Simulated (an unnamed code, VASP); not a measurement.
# InSe in two plane-wave programs

Wanted: the spread between two codes on one cell, functional and k mesh.

Main program and level: unnamed code; plane waves, with VASP 6.6.1 beside it; band structure at PBE and single point at PBE.

## 1. The starting structure

The cell holds 4 atoms: 2 In and 2 Se. Cell: a = 4.030 Å, b = 4.030 Å, c = 13.000 Å, α = 90.0°, β = 90.0°, γ = 120.0°. Vacuum lies along c.

As a file:

```cif
data_structure
_symmetry_space_group_name_H-M 'P 1'
_symmetry_Int_Tables_number 1
_cell_length_a 4.0301
_cell_length_b 4.0301
_cell_length_c 13.0000
_cell_angle_alpha 90.000
_cell_angle_beta 90.000
_cell_angle_gamma 120.000
_cell_volume 182.86
loop_
_atom_site_label
_atom_site_type_symbol
_atom_site_fract_x
_atom_site_fract_y
_atom_site_fract_z
_atom_site_occupancy
In1 In 0.33333 0.66667 0.60851 1
In2 In 0.33333 0.66667 0.39149 1
Se3 Se 0.66667 0.33333 0.70910 1
Se4 Se 0.66667 0.33333 0.29090 1
```

## 2. The unnamed code: band structure, PBE

The unnamed code runs on its default PAW (the set named soft_2) files.

The same path points are solved in both programs, so levels can be compared one by one.

The input, input.yaml:

```yaml
crystal:
  lattice:
    - [4.030106, 0.0, 0.0]
    - [-2.015053, 3.4901741759, 0.0]
    - [0.0, 0.0, 13.0]
  atoms:
    - { symbol: In, position: [0.3333333333, 0.6666666667, 0.6085140065] }
    - { symbol: In, position: [0.3333333333, 0.6666666667, 0.3914859935] }
    - { symbol: Se, position: [0.6666666667, 0.3333333333, 0.7090964989] }
    - { symbol: Se, position: [0.6666666667, 0.3333333333, 0.2909035011] }
hamiltonian:
  xc: pbe
  pseudopotentials: { kind: paw }
kpoints:
  mp_grid: { grid: [9, 9, 1] }
  band_path:
    path:
      - [0.0, 0.0, 0.0]
      - [0.13636, 0.0, 0.0]
      - [0.31818, 0.0, 0.0]
      - [0.5, 0.0, 0.0]
      - [0.4697, 0.06061, 0.0]
      - [0.40909, 0.18182, 0.0]
      - [0.34848, 0.30303, 0.0]
      - [0.30303, 0.30303, 0.0]
      - [0.18182, 0.18182, 0.0]
      - [0.06061, 0.06061, 0.0]
      - [0.0, 0.0, 0.0]
      - [0.0, 0.0, 0.18182]
      - [0.0, 0.0, 0.36364]
      - [0.0, 0.0, 0.5]
      - [0.13636, 0.0, 0.5]
      - [0.31818, 0.0, 0.5]
      - [0.5, 0.0, 0.5]
      - [0.4697, 0.06061, 0.5]
      - [0.40909, 0.18182, 0.5]
      - [0.34848, 0.30303, 0.5]
      - [0.30303, 0.30303, 0.5]
      - [0.18182, 0.18182, 0.5]
      - [0.09091, 0.09091, 0.5]
      - [0.06061, 0.06061, 0.5]
      - [0.5, 0.0, 0.5]
      - [0.5, 0.0, 0.31818]
      - [0.5, 0.0, 0.13636]
      - [0.5, 0.0, 0.0]
      - [0.33333, 0.33333, 0.13636]
      - [0.33333, 0.33333, 0.31818]
      - [0.33333, 0.33333, 0.5]
    npoints: 1
scf:
  occupations: { method: gaussian, width: 0.01 }
  n_extra_bands: 8
output:
  forces: true
  eigenvalues: true
```

On the command line:

```
$ dft run input.yaml --threads 2 --pin off --max-ram 4608MiB --backend cpu --events-out ev --progress --plain --runs-dir out
```

Numbers of over 12 decimals in the logs are rounded to 6 here.

The log of the run:

```text
scf.n_extra_bands = 8 over 29 filled bands (N_el = 58.0): the run solves 37 bands
Engine: dft, aarch64-unknown-linux-gnu
Pseudopotentials: kind: paw
Pseudopotential: In, paw, valence charge 13, recommended cutoff 420 eV (normal), In.paw
Pseudopotential: Se, paw, valence charge 16, recommended cutoff 420 eV (normal), Se.paw
Functional definition: PBE
  parameter kappa = 0.804
  parameter beta = 0.066725
  exchange = pbe_x(kappa = kappa, mu = beta*pi^2/3)
  correlation = pbe_c(beta = beta)
Crystal: 4 atoms, lattice volume = 182.855 Å³
Basis set: ecut = 420 eV, 3607 PW (Γ), exchange–correlation on 54×54×180 points (8 copies of the dense FFT grid, shifted against one another)
Bands: 37, of which v1, the nominal top of the filled ones, is band 29 counted from 1 (28 counted from 0)
Symmetry: 12 space group operations
Space group: P-6m2 (ITA 187), of the structure as read, at distance tolerance 5.7e-5 Å
k-points: 12 of 81 (time reversal used)
Non-local potential: In, projectors of the file, l = 0: 2, l = 1: 2, l = 2: 2, l = 3: 2
Non-local potential: Se, projectors of the file, l = 0: 2, l = 1: 2, l = 2: 3, l = 3: 1
PAW form: soft (Blöchl's): semilocal exchange-correlation on the pseudo side does not see the compensation charge
PAW one-centre angular grid: In, 590 points (default); XC on 64 Gauss nodes
PAW one-centre angular grid: Se, 590 points (default); XC on 64 Gauss nodes
Initial density: superposition of atomic densities (neutral atoms: chi_scale 0, normalization atom), corrected by the library's trained network
Initial wavefunctions: pseudopotential atomic-orbital guess
Functional: x = pbe(κ = 0.804, μ = 0.219515), c = pbe(β = 0.066725)
SCF iter   1: F=—  HF=-22135.935452 eV  |F-HF|=—  |Δ(HF+E_count)|=         —  Δρ=1.75e-3  dr2=1.30e-2  ethr=1.77e-3  ⟨swp⟩=6.8  Hψ=1969  notcnv=0
preconditioner: auto → Resta (q_TF=auto, 2.253 Å⁻¹)  ε∞=2.4  [insulator: Δε(μ)=1.657 eV  Ē_g=14.474 eV  σ=0.010 eV  W_gap=1.00  n_scr=38 (ndim 8)  ℏωp=16.9 eV  f_vac=0.375  D(μ)=0.00/eV (n_scr^D=0)  ε∞_Penn≈2.4  vacuum switching on, ρ_ref=1.5e-2 e/Å³]
SCF iter   2: F=—  HF=-22135.932104 eV  |F-HF|=—  |Δ(HF+E_count)|=   3.35e-3  Δρ=7.61e-4  dr2=2.47e-3  ethr=2.24e-5  ⟨swp⟩=2.8  Hψ=851  notcnv=0  defer=32
SCF iter   3: F=—  HF=-22135.931796 eV  |F-HF|=—  |Δ(HF+E_count)|=   3.08e-4  Δρ=4.17e-4  dr2=3.57e-4  ethr=4.26e-6  ⟨swp⟩=2.4  Hψ=567  notcnv=0  defer=32
SCF iter   4: F=—  HF=-22135.931857 eV  |F-HF|=—  |Δ(HF+E_count)|=   6.08e-5  Δρ=1.16e-4  dr2=3.03e-5  ethr=6.15e-7  ⟨swp⟩=2.8  Hψ=664  notcnv=0  defer=32
SCF iter   5: F=—  HF=-22135.931893 eV  |F-HF|=—  |Δ(HF+E_count)|=   3.57e-5  Δρ=2.96e-5  dr2=2.56e-6  ethr=5.22e-8  ⟨swp⟩=2.0  Hψ=611  notcnv=0  defer=32
SCF iter   6: F=—  HF=-22135.931895 eV  |F-HF|=—  |Δ(HF+E_count)|=   2.58e-6  Δρ=6.73e-6  dr2=1.21e-7  ethr=4.41e-9  ⟨swp⟩=2.0  Hψ=534  notcnv=0  defer=32
SCF iter   7: F=-22135.931895 eV  HF=-22135.931895 eV  |F-HF|=3.12e-9  |Δ(HF+E_count)|=   1.49e-7  Δρ=1.84e-6  dr2=6.70e-9  ethr=1.72e-10  ⟨swp⟩=10.4  Hψ=1914  notcnv=0
SCF 1 converged in 7 iterations: F = -22135.931895 eV  dr2 = 6.70e-9
  greatest PAW one-centre occupation: 1.000 electrons in one spin orbital (limit 2), on the Se atom at site 3 (counted from 0), in its partial waves of l = 2
NSCF: frozen V_eff on 31 k-points
SCF converged after 7 iterations
Free energy (F): -22135.931895 eV
Harris-Foulkes:  -22135.931895 eV  (|F-HF|=3.12e-9)
Internal energy: -22135.931895 eV  (E = F + TS)
E sigma→0 (E₀):  -22135.931895 eV
Fermi energy:    2.794977 eV
--- Per-component energies (eV) ---
  E_band       = -1170.721641
  E_kinetic    = 721.252830
  E_local      = -15201.764160  (includes V_loc(G=0)·N_el)
  E_nonlocal   = -457.013380
  E_hartree    = 7164.859601
  E_xc         = -637.923906
  E_vxc        = -393.391569  (∫ρ·V_xc dr)
  E_paw        = -12132.868510  (= ΣΔE_a)
  E_vpaw       = -169.517897  (= ΣTr[D̂ρ^β])
  E_aug_tail   = -0.001151  (compensation charges beyond the density's cutoff)
  E_ewald      = -1592.473220
  E_smearing   = -0.000000  (= −TS)
  E_closure    = 0.000000  (closes the sum)
  Σ components = -22135.931895   (vs F -22135.931895, Δ=0.00e0)
--- Forces (eV/Å), atoms counted from 1 ---
  atom   1  In    -0.00000000    -0.00000000     0.02315082
  atom   2  In    -0.00000000    -0.00000000    -0.02315082
  atom   3  Se     0.00000000     0.00000000    -0.02097323
  atom   4  Se     0.00000000     0.00000000     0.02097323
  max |Σ_I F_I| component: 1.39e-17 eV/Å
--- Band table (eV; the first three rows and the last of 12) ---
  k-point 0: bands = [... 25 lower, 1.5705, 1.6392, 1.6392, 1.8964, 3.6225, 4.8341, 7.1004, 7.1004, ... 4 higher]
  k-point 1: bands = [... 25 lower, 1.0274, 1.4244, 1.5093, 1.9581, 4.1722, 5.4236, 6.4553, 7.2069, ... 4 higher]
  k-point 2: bands = [... 25 lower, 0.3612, 1.0927, 1.2111, 1.9375, 4.6937, 5.1262, 6.7243, 6.9929, ... 4 higher]
  k-point 11: bands = [... 25 lower, -0.7040, 0.2952, 0.7359, 0.9429, 4.5569, 5.0143, 6.0014, 6.9957, ... 4 higher]
```

Elapsed: 13 s, on 2 threads of Arm Neoverse N1, shared host; peak memory 0.43 GiB.

The column dr2 measures how far the density is from self-consistency, as an energy; F and HF (Harris–Foulkes) agree once it is small.

## 3. VASP: band structure, PBE

The same cell, functional, mesh and smearing now go to VASP, with its own data sets and cutoff.

Lines of VASP's logs that name or quote its potential files are left out.

The input, INCAR:

```
SYSTEM = InSe
PREC = Accurate
ENCUT = 300
EDIFF = 1E-08
NELM = 100
ISMEAR = 0
SIGMA = 0.01
LREAL = .FALSE.
ALGO = Normal
GGA = PE
NBANDS = 25
LORBIT = 11
LWAVE = .TRUE.
LCHARG = .FALSE.
KPAR = 8
```

The input, POSCAR:

```
InSe
1.0
    4.0301060000      0.0000000000      0.0000000000
   -2.0150530000      3.4901741759      0.0000000000
    0.0000000000      0.0000000000     13.0000000000
In Se
2 2
Direct
    0.3333333333      0.6666666667      0.6085140065
    0.3333333333      0.6666666667      0.3914859935
    0.6666666667      0.3333333333      0.7090964989
    0.6666666667      0.3333333333      0.2909035011
```

The input, KPOINTS:

```
Automatic mesh
0
Gamma
9 9 1
0 0 0
```

The input, KPOINTS_OPT:

```
Line mode
12
Line-mode
Reciprocal
  0.00000000   0.00000000   0.00000000 GAMMA
  0.50000000   0.00000000   0.00000000 M

  0.50000000   0.00000000   0.00000000 M
  0.33333333   0.33333333   0.00000000 K

  0.33333333   0.33333333   0.00000000 K
  0.00000000   0.00000000   0.00000000 GAMMA

  0.00000000   0.00000000   0.00000000 GAMMA
  0.00000000   0.00000000   0.50000000 A

  0.00000000   0.00000000   0.50000000 A
  0.50000000   0.00000000   0.50000000 L

  0.50000000   0.00000000   0.50000000 L
  0.33333333   0.33333333   0.50000000 H

  0.33333333   0.33333333   0.50000000 H
  0.00000000   0.00000000   0.50000000 A

  0.50000000   0.00000000   0.50000000 L
  0.50000000   0.00000000   0.00000000 M

  0.33333333   0.33333333   0.00000000 K
  0.33333333   0.33333333   0.50000000 H
```

The projector-augmented-wave data sets are In_d_GW and Se_GW (PBE family, release 64).

On the command line:

```
$ mpirun -np 8 vasp_std
```

The log of the run:

```text
[banner, memory and clock lines left out]
running    8 mpi-ranks, on    1 nodes
 distrk:  each k-point on    1 cores,    8 groups
 distr:  one band on    1 cores,    1 groups

 POSCAR found type information on POSCAR InSe
 POSCAR found :  2 types and       4 ions
|                                                                             |
|           W    W    AA    RRRRR   N    N  II  N    N   GGGG   !!!           |
|           W    W   A  A   R    R  NN   N  II  NN   N  G    G  !!!           |
|           W    W  A    A  R    R  N N  N  II  N N  N  G       !!!           |
|           W WW W  AAAAAA  RRRRR   N  N N  II  N  N N  G  GGG   !            |
|           WW  WW  A    A  R   R   N   NN  II  N   NN  G    G                |
|           W    W  A    A  R    R  N    N  II  N    N   GGGG   !!!           |
|                                                                             |
|     For optimal performance we recommend to set                             |
|       NCORE = 2 up to number-of-cores-per-socket                            |
|     NCORE specifies how many cores store one orbital (NPAR=cpu/NCORE).      |
|     This setting can greatly improve the performance of VASP for DFT.       |
|     The default, NCORE=1 might be grossly inefficient on modern             |
|     multi-core architectures or massively parallel machines. Do your        |
|     Unfortunately you need to use the default for GW and RPA                |
|     calculations (for HF NCORE is supported but not extensively tested      |
|     yet).                                                                   |
|                                                                             |

 LDA part: xc-table for (Slater+PW92), standard interpolation
 POSCAR, INCAR and KPOINTS ok, starting setup
 FFT: planning ... GRIDC
 FFT: planning ... GRID_SOFT
 FFT: planning ... GRID
 WAVECAR not read
 entering main loop
       N       E                     dE             d eps       ncg     rms          rms(c)
DAV:   1     0.427278881035E+03    0.42728E+03   -0.11084E+04   670   0.176E+03
DAV:   2     0.813642876807E+02   -0.34591E+03   -0.33307E+03   739   0.512E+02
DAV:   3    -0.235014626895E+01   -0.83714E+02   -0.82501E+02   981   0.422E+02
DAV:   4    -0.143555057636E+02   -0.12005E+02   -0.11970E+02  1160   0.131E+02
DAV:   5    -0.146008391776E+02   -0.24533E+00   -0.24505E+00  1032   0.177E+01    0.579E+00
DAV:   6    -0.141376305753E+02    0.46321E+00   -0.10225E+00  1104   0.333E+01    0.315E+00
DAV:   7    -0.141243002662E+02    0.13330E-01   -0.49351E-01  1104   0.734E+00    0.132E+00
DAV:   8    -0.141221688026E+02    0.21315E-02   -0.57824E-02  1064   0.607E+00    0.257E-01
DAV:   9    -0.141218400820E+02    0.32872E-03   -0.91429E-03  1008   0.251E+00    0.881E-02
DAV:  10    -0.141219397541E+02   -0.99672E-04   -0.14910E-03  1096   0.582E-01    0.338E-02
DAV:  11    -0.141219398306E+02   -0.76466E-07   -0.18783E-04  1120   0.133E-01    0.264E-02
DAV:  12    -0.141219144967E+02    0.25334E-04   -0.10567E-04  1048   0.134E-01    0.702E-03
DAV:  13    -0.141219081399E+02    0.63568E-05   -0.25805E-05   960   0.371E-02    0.730E-03
DAV:  14    -0.141219098270E+02   -0.16872E-05   -0.66980E-06  1048   0.250E-02    0.227E-03
DAV:  15    -0.141219103749E+02   -0.54791E-06   -0.98349E-07   976   0.121E-02    0.137E-03
DAV:  16    -0.141219107122E+02   -0.33722E-06   -0.23077E-07   736   0.444E-03    0.510E-04
DAV:  17    -0.141219107264E+02   -0.14193E-07   -0.58536E-08   800   0.510E-03    0.182E-04
DAV:  18    -0.141219107381E+02   -0.11699E-07   -0.83296E-09   584   0.170E-03    0.143E-04
DAV:  19    -0.141219107228E+02    0.15256E-07   -0.39426E-09   544   0.146E-03    0.103E-04
DAV:  20    -0.141219107250E+02   -0.21637E-08   -0.28381E-09   504   0.174E-03
   1 F= -.14121911E+02 E0= -.14121911E+02  d E =-.332114E-27
 Start KPOINTS_OPT (optional k-point list driver)
k-point batch [1-12\108]
       N       E                     dE             ncg
DAV:   1     0.814857480592E+03   -0.41639E+04      676
DAV:   2    -0.333095558417E+04   -0.41458E+04      779
DAV:   3    -0.436269022512E+04   -0.10317E+04     1020
DAV:   4    -0.449957442104E+04   -0.13688E+03     1136
DAV:   5    -0.450287994226E+04   -0.33055E+01     1024
DAV:   6    -0.450305865447E+04   -0.17871E+00     1088
DAV:   7    -0.450306689822E+04   -0.82438E-02     1056
DAV:   8    -0.450306746133E+04   -0.56311E-03     1128
DAV:   9    -0.450306747879E+04   -0.17457E-04     1040
DAV:  10    -0.450306748023E+04   -0.14359E-05     1088
DAV:  11    -0.450306748026E+04   -0.34399E-07      728
DAV:  12    -0.450306748026E+04   -0.41382E-08      608
[...]
k-point batch [97-108\108]
       N       E                     dE             ncg
DAV:   1     0.653359281599E+03   -0.10697E+05      645
DAV:   2    -0.351449355672E+04   -0.41679E+04      699
DAV:   3    -0.449635130365E+04   -0.98186E+03     1013
DAV:   4    -0.459739382080E+04   -0.10104E+03     1104
DAV:   5    -0.460053546728E+04   -0.31416E+01     1032
DAV:   6    -0.460071262574E+04   -0.17716E+00     1128
DAV:   7    -0.460071873770E+04   -0.61120E-02     1048
DAV:   8    -0.460071897296E+04   -0.23526E-03     1088
DAV:   9    -0.460071898148E+04   -0.85127E-05     1024
DAV:  10    -0.460071898185E+04   -0.37558E-06     1112
DAV:  11    -0.460071898186E+04   -0.11783E-07      656
DAV:  12    -0.460071898187E+04   -0.83946E-09      624
 writing wavefunctions
```

OUTCAR, selected parts (step 3):

```text
ion  position               nearest neighbor table
   1  0.333  0.667  0.609-   3 2.67   3 2.67   3 2.67   2 2.82
   2  0.333  0.667  0.391-   4 2.67   4 2.67   4 2.67   1 2.82
   3  0.667  0.333  0.709-   1 2.67   1 2.67   1 2.67
   4  0.667  0.333  0.291-   2 2.67   2 2.67   2 2.67

  LATTYP: Found a hexagonal cell.
 ALAT       =     4.0301060000
 C/A-ratio  =     3.2257216063

 Subroutine GETGRP returns: Found 12 space group operations
 (whereof 12 operations were pure point group operations)

The static configuration has the point symmetry D_3h.

 Found     12 irreducible k-points:

   k-points           NKPTS =     12   k-points in BZ     NKDIM =     12   number of bands    NBANDS=     25

   dimension x,y,z NGX =    24 NGY =   24 NGZ =   80
   dimension x,y,z NGXF=    48 NGYF=   48 NGZF=  160

   ENCUT  =  300.0 eV  22.05 Ry    4.70 a.u.   5.69  5.69 18.36*2*pi/ulx,y,z

   NELECT =      38.0000    total number of electrons

 k-points in reciprocal lattice and weights: Automatic mesh
   0.00000000  0.00000000  0.00000000       0.012
   0.11111111 -0.00000000  0.00000000       0.074
   0.22222222  0.00000000  0.00000000       0.074
   0.33333333  0.00000000  0.00000000       0.074
   0.44444444  0.00000000  0.00000000       0.074
   0.11111111  0.11111111  0.00000000       0.074
   0.22222222  0.11111111  0.00000000       0.148
   0.33333333  0.11111111  0.00000000       0.148
   0.44444444  0.11111111  0.00000000       0.074
   0.22222222  0.22222222  0.00000000       0.074
   0.33333333  0.22222222  0.00000000       0.148
   0.33333333  0.33333333  0.00000000       0.025

 average (electrostatic) potential at core
       1 -78.4650       2 -78.4650       3 -58.0061       4 -58.0061

 E-fermi :  -0.6039

 k-point     1 :       0.0000    0.0000    0.0000
  band No.  band energies     occupation
    ...
     15      -1.0766      2.00000
     16      -1.0766      2.00000
     17      -1.0076      2.00000
     18      -1.0076      2.00000
     19      -0.7508      2.00000
     20       0.9569      0.00000
     21       2.1732      0.00000
     22       4.4452      0.00000
     23       4.4452      0.00000
     24       4.6868      0.00000
    ...

 k-point     2 :       0.1111   -0.0000    0.0000
  band No.  band energies     occupation
    ...
     15      -1.7321      2.00000
     16      -1.6215      2.00000
     17      -1.2230      2.00000
     18      -1.1377      2.00000
     19      -0.6881      2.00000
     20       1.5093      0.00000
     21       2.7635      0.00000
     22       3.8018      0.00000
     23       4.5524      0.00000
     24       4.8700      0.00000
    ...

 k-point     3 :       0.2222    0.0000    0.0000
  band No.  band energies     occupation
    ...
     15      -2.7205      2.00000
     16      -2.2863      2.00000
     17      -1.5553      2.00000
     18      -1.4363      2.00000
     19      -0.7083      2.00000
     20       2.0323      0.00000
     21       2.4718      0.00000
     22       4.0676      0.00000
     23       4.3387      0.00000
     24       4.6900      0.00000
    ...

  Total        0.5909416      0.5909416     -0.2325735      0.0000000     -0.0000000     -0.0000000
  in kB        5.1778349      5.1778349     -2.0378106      0.0000000     -0.0000000     -0.0000000
  external PRESSURE =       2.7726197 kB  Pullay stress =       0.0000000 kB

  energy-cutoff  :      300.00
  volume of cell :      182.86
      direct lattice vectors                 reciprocal lattice vectors
     4.030106000  0.000000000  0.000000000     0.248132431  0.143259326  0.000000000
    -2.015053000  3.490174176  0.000000000     0.000000000  0.286518652  0.000000000
     0.000000000  0.000000000 13.000000000     0.000000000  0.000000000  0.076923077

 POSITION                                       TOTAL-FORCE (eV/Angst)
 -----------------------------------------------------------------------------------
     -0.00000      2.32678      7.91068         0.000000     -0.000000      0.013155
     -0.00000      2.32678      5.08932         0.000000     -0.000000     -0.013155
      2.01505      1.16339      9.21825        -0.000000     -0.000000     -0.014179
      2.01505      1.16339      3.78175        -0.000000      0.000000      0.014179
 -----------------------------------------------------------------------------------
    total drift:                               -0.000000      0.000000     -0.000000

  FREE ENERGIE OF THE ION-ELECTRON SYSTEM (eV)
  ---------------------------------------------------
  free  energy   TOTEN  =       -14.1219107250 eV

  energy  without entropy=      -14.1219107250  energy(sigma->0) =      -14.12191072

 total charge
# of ion       s       p       d       f       tot
--------------------------------------------------
    1        0.827   0.598  10.025   0.015  11.464
    2        0.827   0.598  10.025   0.015  11.464
    3        1.463   2.290   0.021   0.000   3.773
    4        1.463   2.290   0.021   0.000   3.773
--------------------------------------------------
tot          4.580   5.775  20.091   0.030  30.476

[... 3 further parts left out ...]
```

(Continued in part 2 of 2.)

[Lines on the potential files, build, host, timing and source positions are cut from VASP's logs without a mark.]

[Logs are printed without paths, hosts, clocks, repeated set-up lines and the standing remarks that a program may print on its own settings, such as how far it seeks lower states.]

[Hosts, paths, dates, database ids (printed as entryN), source tags and the programs' standing remarks are cut or masked in the printed files.]
